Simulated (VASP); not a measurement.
Data:

```yaml
crystal:
  lattice:
    - [4.51286, 0.00000, 0.00000]
    - [-2.25643, 3.90825, 0.00000]
    - [0.00000, 0.00000, 7.73990]
  atoms:
    - { symbol: Sr, position: [0.00000, 0.00000, 0.00000] }
    - { symbol: Zn, position: [0.66667, 0.33333, 0.36615] }
    - { symbol: Zn, position: [0.33333, 0.66667, 0.63385] }
    - { symbol: Sb, position: [0.33333, 0.66667, 0.27203] }
    - { symbol: Sb, position: [0.66667, 0.33333, 0.72797] }
```

The numbers are results of PBE GGA + U (Dudarev), VASP's PBE PAW potentials (set 64) (plane waves; VASP), not measurements. Numerical set-up: 400 eV cut-off, 7×7×4 Γ-centred mesh, first-order Methfessel-Paxton smearing of 0.10 eV, potentials Sr_sv Zn Sb, U − J: Zn 2.00 eV.

Q: What does the run give for the energy per atom (σ→0), largest force?

A: 
- energy per atom (σ→0): -2.817 eV/atom
- largest force: 0.093 eV/Å

Only differences to runs with the same potentials and settings are physical.

The structure comes from a computed database's SrZn2Sb2 entry (P-3m1); how it stands against other phases isn't given here. The cell was not relaxed at this level. The run is one of a series of settings (LDAU = .TRUE., LDAUJ = 0 0 0, LDAUL = -1 2 -1, LDAUTYPE = 2, LDAUU = 0 2.0 0 against the base run), some of them coarse on purpose.
